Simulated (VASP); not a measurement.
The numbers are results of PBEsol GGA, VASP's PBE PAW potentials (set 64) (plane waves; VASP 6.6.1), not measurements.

VASP ran on this input.

### KPOINTS
```
k-points along high-symmetry lines
15
Line-mode
Reciprocal
  0.000000   0.000000   0.000000 ! GAMMA
  0.000000   0.500000   0.000000 ! X

  0.000000   0.500000   0.000000 ! X
  0.500000   0.500000   0.000000 ! M

  0.500000   0.500000   0.000000 ! M
  0.000000   0.000000   0.000000 ! GAMMA

  0.000000   0.000000   0.000000 ! GAMMA
  0.500000   0.500000   0.500000 ! R

  0.500000   0.500000   0.500000 ! R
  0.000000   0.500000   0.000000 ! X

  0.500000   0.500000   0.500000 ! R
  0.500000   0.500000   0.000000 ! M
```

POSCAR:
```
Cl
1
    2.7834198953    -0.0000000000     0.0000000000
   -0.0000000000     2.7834198953     0.0000000000
   -0.0000000000    -0.0000000000     2.7834198953
Cl
1
Direct
  0.0000000000   0.0000000000   0.0000000000
```

### INCAR
```
# general
SYSTEM=Cl
PREC  =Accurate
ENCUT =400
LREAL =.FALSE.
LASPH =.TRUE.
ICHARG=11

# electronic loop
EDIFF =1E-7
NELM  =100
ALGO  =Normal

# smearing
ISMEAR=0
SIGMA =0.05

# functional
GGA   =PS

# output
LWAVE =.FALSE.
LCHARG=.FALSE.
LORBIT=11
```

POTCAR, in this order: Cl (PBE.64 set). Program: vasp_std. Read from the step before: CHGCAR.

The resulting files:

**OSZICAR**
```
       N       E                     dE             d eps       ncg     rms          rms(c)
DAV:   1     0.189430986546E+02    0.18943E+02   -0.26271E+03  1281   0.609E+02
DAV:   2    -0.332601917278E+00   -0.19276E+02   -0.18352E+02  1806   0.105E+02
DAV:   3    -0.757988909618E+00   -0.42539E+00   -0.41925E+00  1540   0.176E+01
DAV:   4    -0.759405051631E+00   -0.14161E-02   -0.14161E-02  1771   0.113E+00
DAV:   5    -0.759412111777E+00   -0.70601E-05   -0.70601E-05  1617   0.623E-02
DAV:   6    -0.759412196260E+00   -0.84483E-07   -0.84497E-07  1820   0.577E-03
   1 F= -.75941220E+00 E0= -.75888552E+00  d E =-.105336E-02
```

File OUTCAR:
```
 val. band max:        2.5790792056   @ k =   0.0000   0.2857   0.0000

 cond. band min:       2.6565659601   @ k =   0.0000   0.3214   0.0000



 k-point     1 :       0.0000    0.0000    0.0000
  band No.  band energies     occupation
      1     -14.0305      2.00000
      2       2.1647      2.00000
      3       2.1647      2.00000
      4       2.1647      2.00000
      5      10.4547      0.00000
      6      12.1885      0.00000
      7      12.1885      0.00000

 k-point     2 :       0.0000    0.0357    0.0000
  band No.  band energies     occupation
      1     -14.0172      2.00000
      2       2.0562      2.00000
      3       2.1727      2.00000
      4       2.1727      2.00000
      5      10.5147      0.00000
      6      12.2046      0.00000
      7      12.2875      0.00000

 k-point     3 :       0.0000    0.0714    0.0000
  band No.  band energies     occupation
      1     -13.9775      2.00000
      2       1.7508      2.00000
      3       2.1964      2.00000
      4       2.1964      2.00000
      5      10.6697      0.00000
      6      12.2525      0.00000
      7      12.5864      0.00000

 k-point     4 :       0.0000    0.1071    0.0000
  band No.  band energies     occupation
      1     -13.9124      2.00000
      2       1.2970      2.00000
      3       2.2348      2.00000
      4       2.2348      2.00000
      5      10.8726      0.00000
      6      12.3309      0.00000
      7      13.0781      0.00000

 k-point     5 :       0.0000    0.1429    0.0000
  band No.  band energies     occupation
      1     -13.8236      2.00000
      2       0.7483      2.00000
      3       2.2867      2.00000
      4       2.2867      2.00000
      5      11.0965      0.00000
      6      12.4387      0.00000
      7      13.7212      0.00000

 k-point     6 :       0.0000    0.1786    0.0000
  band No.  band energies     occupation
      1     -13.7136      2.00000
      2       0.1509      2.00000
...
```

The density is held fixed in this step, so its total energy and stress have no physical meaning. The crystal is a metal in this run without spin polarization: the "val. band max" and "cond. band min" are neighbouring k-points of the same partly filled bands, not the edges of a gap. The occupations come from the k-points of the path alone, not from a uniform mesh.

The structure was generated: Cl was put into the simple-cubic type (Pm-3m), which need not be its known phase. It was relaxed first, which changed the volume by -10 %.
